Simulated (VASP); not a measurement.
Write the native input for VASP 6.6.1 that does the following.

```yaml
Task: core levels
Functional: LDA
Potentials_or_basis: VASP PAW LDA potentials, release 64 (Pd, Te)
Cutoff: 520 eV
k_mesh: 8 × 8 × 7
Occupations: gaussian, width 0.02 eV
Spin: no spin polarisation
Further_INCAR_settings: ALGO = Fast; EDIFF = 1e-07
```

The structure of TePd lies in POSCAR:

```
TePd
1.0
    4.0347723400      0.0000000000      0.0000000000
   -2.0173861700      3.4942153400      0.0000000000
    0.0000000000      0.0000000000      3.9377379000
Pd Te
1 1
Direct
    0.0000000000      0.0000000000      0.0000000000
    0.6666666667      0.3333333333      0.5000000000
```

Measurements of this composition are mostly on another form, of space group No. 194.

These files were run (other wordings do the same):

INCAR

```
ALGO = Fast ; EDIFF = 1E-7
ENCUT = 520 ; GGA = CA
ICORELEVEL = 1 ; ISIF = 2
ISMEAR = 0 ; LASPH = True
LCHARG = False ; LREAL = False
LWAVE = False ; NELM = 60
PREC = Accurate ; SIGMA = 0.02
```

KPOINTS

```
k-points
0
Gamma
  8 8 7
```

Potentials or basis: VASP PAW LDA potentials, release 64 (Pd, Te).

The run is started by

```sh
$ cat potpaw_LDA.64/Pd/POTCAR potpaw_LDA.64/Te/POTCAR > POTCAR
$ mpirun -np 1 vasp_std > vasp.out
```

Results of the run:

| Quantity | Value |
| --- | --- |
| Pressure | -16.1 GPa |
| Band gap on the k mesh | none (metal or under the smearing width) |

Caveat: so large a pressure means that the cell lies far from this level's equilibrium, or that cutoff or potentials fall short.

Wall time 16 s on 1 thread of Intel(R) Xeon(R) Platinum 8488C (Sapphire Rapids), on a shared host, peak memory 0.16 GiB.
